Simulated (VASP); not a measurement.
# AsP (Fm-3m) in VASP: notebook

AsP is run at these levels: PBE; tasks: single point, relaxation of cell and atoms.

Everything below comes from runs of VASP 6.6.1. Logs are shortened: lines on timing, memory, paths and dates and some standing lists are left out, and cuts for length are marked.

## Step 1: The cell of the first run

Symmetry: Fm-3m, No. 225, cubic system. The conventional cell has a = 5.206 Å, b = 5.206 Å, c = 5.206 Å, α = 90.00°, β = 90.00°, γ = 90.00°. Within 3.4 Å of P (site symmetry m-3m) lie 6 As at 2.60 Å. As (site symmetry m-3m) has 6 P at 2.60 Å within 3.4 Å.

## Step 2: Single point, PBE

INCAR

```
  PREC = Accurate
  ENCUT = 500
  EDIFF = 1E-6
  ISMEAR = -1
  SIGMA = 0.1
  LREAL = False
  LASPH = True
  NELM = 120
  ALGO = Normal
  ISIF = 2
  LWAVE = False
  LCHARG = True
  GGA = PE
  LELF = True
  LVHAR = True
  NBANDS = 12
  GGA_COMPAT = False
```

KPOINTS

```
regular mesh
0
Gamma
  11 11 11
```

POSCAR

```
AsP
1.0
    0.0000000000      2.6031902977      2.6031902977
    2.6031902977      0.0000000000      2.6031902977
    2.6031902977      2.6031902977      0.0000000000
P As
1 1
Direct
    0.5000000000      0.5000000000      0.5000000000
    0.0000000000      0.0000000000      0.0000000000
```

Potentials or basis: VASP PAW PBE potentials, release 64 (P, As).

The run is started by

```sh
$ cat potpaw_PBE.64/P/POTCAR potpaw_PBE.64/As/POTCAR > POTCAR
$ mpirun -np 1 vasp_std > vasp.out
```

OUTCAR:

```text
PREC = Accurate
   ENCUT = 500
   EDIFF = 1E-6
   ISMEAR = -1
   LREAL = False
   LASPH = True
   NELM = 120
   ISIF = 2
   GGA = PE

 ion  position               nearest neighbor table
   1  0.500  0.500  0.500-   2 2.60   2 2.60   2 2.60   2 2.60   2 2.60   2 2.60
   2  0.000  0.000  0.000-   1 2.60   1 2.60   1 2.60   1 2.60   1 2.60   1 2.60

  LATTYP: Found a face centered cubic cell.
 ALAT       =     5.2063805954

  Lattice vectors:

 A1 = (   0.0000000000,   2.6031902977,   2.6031902977)
 A2 = (   2.6031902977,   0.0000000000,   2.6031902977)
 A3 = (   2.6031902977,   2.6031902977,   0.0000000000)

Analysis of symmetry for initial positions (statically):
=====================================================================
 Subroutine PRICEL returns:
 Original cell was already a primitive cell.

 Routine SETGRP: Setting up the symmetry group for a
 face centered cubic supercell.

 Subroutine GETGRP returns: Found 48 space group operations
 (whereof 48 operations were pure point group operations)
 out of a pool of 48 trial point group operations.

The static configuration has the point symmetry O_h .

Analysis of symmetry for dynamics (positions and initial velocities):
=====================================================================
 Subroutine PRICEL returns:
 Original cell was already a primitive cell.

 Routine SETGRP: Setting up the symmetry group for a
 face centered cubic supercell.

 Subroutine GETGRP returns: Found 48 space group operations
 (whereof 48 operations were pure point group operations)
 out of a pool of 48 trial point group operations.

The dynamic configuration has the point symmetry O_h .

 Subroutine INISYM returns: Found 48 space group operations
 (whereof 48 operations are pure point group operations),
 and found     1 'primitive' translations

----------------------------------------------------------------------------------------

                                     Primitive cell

  volume of cell :      35.2816

  direct lattice vectors                    reciprocal lattice vectors
     0.000000000  2.603190298  2.603190298    -0.192072013  0.192072013  0.192072013
     2.603190298  0.000000000  2.603190298     0.192072013 -0.192072013  0.192072013
     2.603190298  2.603190298  0.000000000     0.192072013  0.192072013 -0.192072013

  length of vectors
     3.681467024  3.681467024  3.681467024     0.332678485  0.332678485  0.332678485

  position of ions in fractional coordinates (direct lattice)
     0.500000000  0.500000000  0.500000000
     0.000000000  0.000000000  0.000000000

  ion indices of the primitive-cell ions
   primitive index   ion index
                 1           1
                 2           2

----------------------------------------------------------------------------------------

 KPOINTS: regular mesh

Automatic generation of k-mesh.
 Grid dimensions read from file:
 generate k-points for:   11   11   11

 Generating k-lattice:

  Cartesian coordinates                     Fractional coordinates (reciprocal lattice)
    -0.017461092  0.017461092  0.017461092     0.090909091  0.000000000  0.000000000
     0.017461092 -0.017461092  0.017461092     0.000000000  0.090909091  0.000000000
     0.017461092  0.017461092 -0.017461092     0.000000000  0.000000000  0.090909091

  Length of vectors
     0.030243499  0.030243499  0.030243499

  Shift w.r.t. Gamma in fractional coordinates (k-lattice)
     0.000000000  0.000000000  0.000000000

 Subroutine IBZKPT returns following result:
 ===========================================

 Found     56 irreducible k-points:

 Following reciprocal coordinates:
            Coordinates               Weight
  0.000000  0.000000  0.000000      1.000000
  0.090909  0.000000  0.000000      8.000000
  0.181818  0.000000  0.000000      8.000000
  0.272727  0.000000  0.000000      8.000000
  0.363636  0.000000  0.000000      8.000000
  0.454545  0.000000  0.000000      8.000000
[... 16 lines left out ...]
 -0.272727  0.181818  0.000000     24.000000
 -0.181818  0.181818  0.000000     12.000000
 [... further k-points ...]
   k-points           NKPTS =     56   k-points in BZ     NKDIM =     56   number of bands    NBANDS=     12
   number of dos      NEDOS =    301   number of ions     NIONS =      2
   total plane-waves  NPLWV =  21952
   dimension x,y,z NGX =    28 NGY =   28 NGZ =   28
   dimension x,y,z NGXF=    56 NGYF=   56 NGZF=   56
   ions per type =               1   1
   NGX,Y,Z   is equivalent  to a cutoff of  12.64, 12.64, 12.64 a.u.
   NGXF,Y,Z  is equivalent  to a cutoff of  25.29, 25.29, 25.29 a.u.
 SYSTEM =  unknown system
   PREC   = accura    normal or accurate (medium, high low for compatibility)
   ISTART =      0    job   : 0-new  1-cont  2-samecut
   ICHARG =      2    charge: 1-file 2-atom 10-const
   ISPIN  =      1    spin polarized calculation?
   LNONCOLLINEAR =      F non collinear calculations
   LSORBIT =      F    spin-orbit coupling
   LASPH  =      T    aspherical Exc in radial PAW
   ENCUT  =  500.0 eV  36.75 Ry    6.06 a.u.   6.71  6.71  6.71*2*pi/ulx,y,z
   NELM   =    120;   NELMIN=  2; NELMDL= -5     # of ELM steps
   EDIFF  = 0.1E-05   stopping-criterion for ELM
   LREAL  =      F    real-space projection
   EDIFFG = 0.1E-04   stopping-criterion for IOM
   NSW    =      0    number of steps for IOM
   IBRION =     -1    ionic relax: 0-MD 1-quasi-New 2-CG
   NFREE  =      0    steps in history (QN), initial steepest desc. (CG)
   ISIF   =      2    stress and relaxation
   ISYM   =      2    0-nonsym 1-usesym 2-fastsym
   POTIM  = 0.5000    time-step for ionic-motion
   TEBEG  =    0.0;   TEEND  =   0.0 temperature during run
   PSTRESS=    0.0 pullay stress
   NELECT =      10.0000    total number of electrons
   NUPDOWN=      -1.0000    fix difference up-down
   EMIN   =  10.00;   EMAX   =-10.00  energy-range for DOS
   EFERMI =   0.00;   METHOD = LEGACY
   ISMEAR =    -1;   SIGMA  =   0.10  broadening in eV -4-tet -1-fermi 0-gaus
   EFERMI_NEDOS =   21; number of points for ismear=-14 and -15
   IALGO  =     38    algorithm
   IMIX   =      4    mixing-type and parameters
     AMIX     =   0.40;   BMIX     =  1.00
     AMIX_MAG =   1.60;   BMIX_MAG =  1.00
  volume/ion in A,a.u.               =      17.64       119.05
  Fermi-wavevector in a.u.,A,eV,Ry     =   1.075372  2.032159 15.734130  1.156426
  Thomas-Fermi vector in A             =   2.211227
   LORBIT       =      0    0 simple, 1 ext, 2 COOP (PROOUT), +10 PAW based schemes
   GGA     = PE    functional components
   LHFCALC =     F    Hartree Fock is set to
   AEXX    =    0.0000 exact exchange contribution
   IVDW    =     0    specifies the selected vdW correction
   LEPSILON=     F    determine dielectric tensor
   LRPA    =     F    only Hartree local field effects (RPA)
 non-spin polarized calculation
  energy-cutoff  :      500.00
  volume of cell :       35.28
 maximum number of plane-waves:       911
   NGX = 13   NGY = 13   NGZ = 13

 number of electron      10.0000002 magnetization

 Free energy of the ion-electron system (eV)
  ---------------------------------------------------
  ext. energy  EPLUGINS =         0.00000000
  ---------------------------------------------------
  free energy    TOTEN  =        -9.72569745 eV

  energy without entropy =       -9.70054537  energy(sigma->0) =       -9.71312141

 E-fermi :   7.1897     XC(G=0): -10.6934

 val. band max:        7.0367268626   @ k =   0.2727   0.0000   0.0000
 cond. band min:       7.3105420264   @ k =  -0.2727   0.1818   0.0000
 fundamental gap:      0.2738151638
 Fermi energy:         7.1897122829

 k-point     1 :       0.0000    0.0000    0.0000
  band No.  band energies     occupation
      1      -8.1798      2.00000
      2       3.4291      2.00000
      3       5.2122      2.00000
      4       5.2122      2.00000
      5       5.2122      2.00000
      6      11.5932      0.00000
      7      11.5932      0.00000
      8      11.5932      0.00000
      9      12.6620      0.00000
     10      12.6620      0.00000
     11      12.6620      0.00000
     12      14.9418      0.00000

 k-point     2 :       0.0909    0.0000    0.0000
  band No.  band energies     occupation
      1      -8.0562      2.00000
      2       2.5011      2.00000
      3       5.2131      2.00000
      4       5.2131      2.00000
      5       5.8443      2.00000
      6      10.8664      0.00000
      7      10.8664      0.00000
      8      11.2500      0.00000
      9      12.7468      0.00000
     10      12.9208      0.00000
     11      12.9208      0.00000
     12      15.8813      0.00000

 k-point     3 :       0.1818    0.0000    0.0000
  band No.  band energies     occupation
      1      -7.6866      2.00000
      2       0.9129      2.00000
      3       5.2394      2.00000
      4       5.2394      2.00000
      5       6.5837      1.99534
      6       9.6154      0.00000
      7       9.6154      0.00000
      8      10.4873      0.00000
      9      13.1872      0.00000
     10      13.6606      0.00000
     11      13.6606      0.00000
     12      17.7762      0.00000
[... 286 lines left out ...]
 k-point    23 :      -0.2727    0.1818    0.0000
  band No.  band energies     occupation
      1      -6.1224      2.00000
      2      -1.8639      2.00000
      3       2.5346      2.00000
      4       5.7706      2.00000
      5       6.6440      1.99151
      6       7.3105      0.46000
      7       8.9986      0.00000
      8      12.5173      0.00000
      9      14.1962      0.00000
     10      14.9497      0.00000
     11      18.1340      0.00000
     12      19.3275      0.00000

 k-point    24 :      -0.1818    0.1818    0.0000
  band No.  band energies     occupation
      1      -6.8773      2.00000
      2      -0.6806      2.00000
      3       3.0741      2.00000
      4       6.5344      1.99715
      5       6.9332      1.85716
      6       7.6361      0.02277
      7       8.3179      0.00003
      8      12.4190      0.00000
      9      13.4167      0.00000
     10      14.0229      0.00000
     11      17.1328      0.00000
     12      17.5067      0.00000

 [... further k-points ...]
[... 5 lines left out ...]
  --------------------------------------------------------------------------------------
  -------------------------------------------------------------------------------------
  Total        0.0132936      0.0132936      0.0132936      0.0000000      0.0000000     -0.0000000
  in kB        0.6036766      0.6036766      0.6036766      0.0000000      0.0000000     -0.0000000
  external PRESSURE =       0.6036766 kB  Pullay stress =       0.0000000 kB

 VOLUME and BASIS-vectors are now :
 -----------------------------------------------------------------------------
  energy-cutoff  :      500.00
  volume of cell :       35.28
      direct lattice vectors                 reciprocal lattice vectors
     0.000000000  2.603190298  2.603190298    -0.192072013  0.192072013  0.192072013
     2.603190298  0.000000000  2.603190298     0.192072013 -0.192072013  0.192072013
     2.603190298  2.603190298  0.000000000     0.192072013  0.192072013 -0.192072013

 POSITION                                       TOTAL-FORCE (eV/Angst)
 -----------------------------------------------------------------------------------
      2.60319      2.60319      2.60319        -0.000000     -0.000000      0.000000
      0.00000      0.00000      0.00000         0.000000      0.000000     -0.000000
 -----------------------------------------------------------------------------------
    total drift:                                0.000000      0.000000      0.000000

  FREE ENERGIE OF THE ION-ELECTRON SYSTEM (eV)
  ---------------------------------------------------
  free  energy   TOTEN  =        -9.7256974545 eV

  energy  without entropy=       -9.7005453723  energy(sigma->0) =       -9.71312141
```

It took 23 s on 1 thread of Intel Xeon 8259CL, shared host; peak memory 0.17 GiB.

Results:

* Free energy: -9.7257 eV
* Pressure: 0.1 GPa
* Band gap on the k mesh: zero (bands 5 and 6 overlap by 0.77 eV)

## Step 3: Relaxation of cell and atoms, PBE

This run uses another cell than the first one, of 18.36 Å³/atom.

INCAR

```
SYSTEM = AsP
PREC = Accurate ; ENCUT = 500
EDIFF = 1E-7 ; ISMEAR = -1
SIGMA = 0.1 ; LREAL = .FALSE.
LASPH = .TRUE. ; NELM = 120
ALGO = Normal ; ISIF = 3
LWAVE = .FALSE. ; LCHARG = .FALSE.
GGA = PE ; IBRION = 2
NSW = 80 ; EDIFFG = -0.03
GGA_COMPAT = .FALSE. ; NELMIN = 4
```

KPOINTS

```
Automatic mesh
0
G
  11 11 11
  0 0 0
```

POSCAR

```
AsP
1.0
    0.0000000000      2.6378930000      2.6378930000
    2.6378930000      0.0000000000      2.6378930000
    2.6378930000      2.6378930000      0.0000000000
P As
1 1
Direct
    0.5000000000      0.5000000000      0.5000000000
    0.0000000000      0.0000000000      0.0000000000
```

Potentials or basis: VASP PAW PBE potentials, release 64 (P, As).

The run is started by

```sh
$ cat potpaw_PBE.64/P/POTCAR potpaw_PBE.64/As/POTCAR > POTCAR
$ mpirun -np 1 vasp_std > vasp.out
```

Wall time 40 s (1 thread of Intel Xeon 8259CL, shared host); peak memory 0.17 GiB.

Results (log left out):

| Item | Value |
| --- | --- |
| Free energy | -9.7259 eV |
| Relaxed volume | 17.65 Å³/atom |
| Relaxed cell | a = 3.682 Å, b = 3.682 Å, c = 3.682 Å, α = 60.00°, β = 60.00°, γ = 60.00° |
| Space group after relaxing (to 0.1 Å) | Fm-3m (No. 225) |
| Energy gained by relaxing | 7.1 meV/atom |
| Ionic steps | 3 |
| Pressure after relaxing | 0.0 GPa |
| Band gap on the k mesh | zero (bands 5 and 6 overlap by 0.76 eV) |

Step by step:
```tsv
step	energy change (eV)	largest force (eV/Å)	pressure (GPa)	volume (Å³)
1	0.0000	0.0000	-3.10	36.71
2	-0.0126	0.0000	1.17	34.86
3	-0.0142	0.0000	0.01	35.30
```

Final structure:
```
CELL_PARAMETERS angstrom
0.00000 2.60376 2.60376
2.60376 0.00000 2.60376
2.60376 2.60376 0.00000
ATOMIC_POSITIONS crystal
P 0.50000 0.50000 0.50000
As 0.00000 0.00000 0.00000
```

Levels at points of the mesh, in eV from the Fermi level:
| k point | band 3 | band 4 | band 5 | band 6 | band 7 | band 8 |
| --- | --- | --- | --- | --- | --- | --- |
| (0.00, 0.00, 0.00) | -1.98 | -1.98 | -1.98 | 4.40 | 4.40 | 4.40 |
